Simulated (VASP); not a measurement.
Level of theory: LDA (Ceperley-Alder, Perdew-Zunger), VASP's LDA PAW potentials (set 64) (plane waves; VASP).

A VASP calculation is set up with these files.

**KPOINTS**
```
Automatic
0
G
 13 13 13
```

File POSCAR:
```
NbN
1.0
  0.0000000000   2.1776438430   2.1776438430
  2.1776438430   0.0000000000   2.1776438430
  2.1776438430   2.1776438430   0.0000000000
Nb N
1 1
direct
  0.0000000000   0.0000000000   1.0000000000
  0.5000000000   0.5000000000   0.5000000000
```

**INCAR**
```
ALGO=Normal
EDIFF=1E-6
EDIFFG=-0.01
ENCUT=520
IBRION=2
ISIF=3
ISMEAR=1
LASPH=.TRUE.
LCHARG=.FALSE.
LMAXMIX=4
LREAL=.FALSE.
LWAVE=.FALSE.
NELM=100
NSW=60
PREC=Accurate
SIGMA=0.1
SYSTEM=NbN
```

POTCAR, in this order: Nb_sv N (LDA.64 set). Program: vasp_std.

What VASP printed:

### OSZICAR
```
       N       E                     dE             d eps       ncg     rms          rms(c)
DAV:   1     0.182508818709E+03    0.18251E+03   -0.10407E+04  2192   0.148E+03
DAV:   2    -0.149795810051E+02   -0.19749E+03   -0.19011E+03  2684   0.536E+02
DAV:   3    -0.255676514099E+02   -0.10588E+02   -0.10205E+02  3023   0.106E+02
DAV:   4    -0.262520953575E+02   -0.68444E+00   -0.68077E+00  3403   0.252E+01
DAV:   5    -0.262751634779E+02   -0.23068E-01   -0.23061E-01  3244   0.367E+00    0.131E+01
DAV:   6    -0.230406918059E+02    0.32345E+01   -0.15569E+01  3565   0.397E+01    0.473E+00
DAV:   7    -0.228763082680E+02    0.16438E+00   -0.78661E-01  3446   0.976E+00    0.290E+00
DAV:   8    -0.228521854772E+02    0.24123E-01   -0.15949E-01  2987   0.428E+00    0.784E-01
DAV:   9    -0.228493106392E+02    0.28748E-02   -0.27301E-02  3040   0.169E+00    0.435E-01
DAV:  10    -0.228491652531E+02    0.14539E-03   -0.18606E-03  3402   0.486E-01    0.145E-01
DAV:  11    -0.228490930743E+02    0.72179E-04   -0.46800E-04  3066   0.222E-01    0.351E-02
DAV:  12    -0.228490928955E+02    0.17877E-06   -0.33938E-05  2834   0.610E-02    0.816E-03
DAV:  13    -0.228490923954E+02    0.50012E-06   -0.18552E-06  2097   0.172E-02
   1 F= -.22849092E+02 E0= -.22849262E+02  d E =-.228491E+02
```

OUTCAR:
```
------------------------ aborting loop because EDIFF is reached ----------------------------------------
  FORCE on cell =-STRESS in cart. coord.  units (eV):
  Direction    XX          YY          ZZ          XY          YZ          ZX
  --------------------------------------------------------------------------------------
  Total       -0.0105422     -0.0105422     -0.0105422     -0.0000000     -0.0000000     -0.0000000
  in kB       -0.8178076     -0.8178076     -0.8178076     -0.0000000     -0.0000000     -0.0000000
  external PRESSURE =      -0.8178076 kB  Pullay stress =       0.0000000 kB
  volume of cell :       20.65
      direct lattice vectors                 reciprocal lattice vectors
     0.000000000  2.177643843  2.177643843    -0.229605958  0.229605958  0.229605958
     2.177643843  0.000000000  2.177643843     0.229605958 -0.229605958  0.229605958
     2.177643843  2.177643843  0.000000000     0.229605958  0.229605958 -0.229605958
  FREE ENERGIE OF THE ION-ELECTRON SYSTEM (eV)
  ---------------------------------------------------
  free  energy   TOTEN  =       -22.8490923954 eV

  energy  without entropy=      -22.8496007142  energy(sigma->0) =      -22.84926184

 reached required accuracy - stopping structural energy minimisation
```
(Selected blocks of OUTCAR.)

The compound is NbN in the rock salt structure, the cubic δ form, which competes with hexagonal ones. It was relaxed first. The start is the result of an earlier pass. VASP warned that the highest band is occupied, so more bands are needed.
